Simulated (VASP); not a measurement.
Method: PBE GGA, VASP's PBE PAW potentials (set 64) (plane waves; VASP).

VASP input:

INCAR:
```
SYSTEM = LiCl
PREC = Accurate
ENCUT = 400
EDIFF = 1E-6
NELM = 100
ALGO = Normal
LREAL = .FALSE.
LASPH = .TRUE.
ISMEAR = -1
SIGMA = 0.02
GGA = PE
LWAVE = .FALSE.
LCHARG = .FALSE.
ISIF = 2
```

File KPOINTS:
```
Automatic mesh
0
Gamma
11 11 11
0 0 0
```

POSCAR:
```
LiCl
1
    0.0000000000     2.4803460000     2.4803460000
    2.4803460000     0.0000000000     2.4803460000
    2.4803460000     2.4803460000     0.0000000000
Li Cl
1 1
Direct
  0.0000000000   0.0000000000   0.0000000000
  0.5000000000   0.5000000000   0.5000000000
```

POTCAR, in this order: Li_sv Cl (PBE.64 set). Program: vasp_std.

At this cut-off the stress carries a Pulay error, which pulls relaxed volumes low.

### Question
What does the run give for the energy per atom (σ→0), pressure?

### Answer

| Property | Result |
|---|---|
| energy per atom (σ→0) | -3.690 eV/atom |
| pressure | 3.20 GPa |

**OSZICAR**
```
...
DAV:   6    -0.737289610195E+01    0.69181E-01   -0.15448E-01  1098   0.232E+00    0.183E+00
DAV:   7    -0.737611520150E+01   -0.32191E-02   -0.55441E-02  1361   0.156E+00    0.956E-01
DAV:   8    -0.738005153265E+01   -0.39363E-02   -0.88928E-03  1158   0.760E-01    0.142E-01
DAV:   9    -0.738003772591E+01    0.13807E-04   -0.29069E-04  1313   0.152E-01    0.358E-02
DAV:  10    -0.738009563843E+01   -0.57913E-04   -0.74999E-05  1117   0.804E-02    0.983E-03
DAV:  11    -0.738009716924E+01   -0.15308E-05   -0.38501E-06  1520   0.198E-02    0.780E-03
DAV:  12    -0.738009719771E+01   -0.28471E-07   -0.55562E-07  1033   0.675E-03
   1 F= -.73800972E+01 E0= -.73800972E+01  d E =-.176749E-10
```

The structure is rock-salt LiCl from a computed database's entry, with the cell rescaled: it is compressed relative to equilibrium, hence the positive pressure. How the phase stands against other phases isn't given here. The cell was not relaxed at this level.
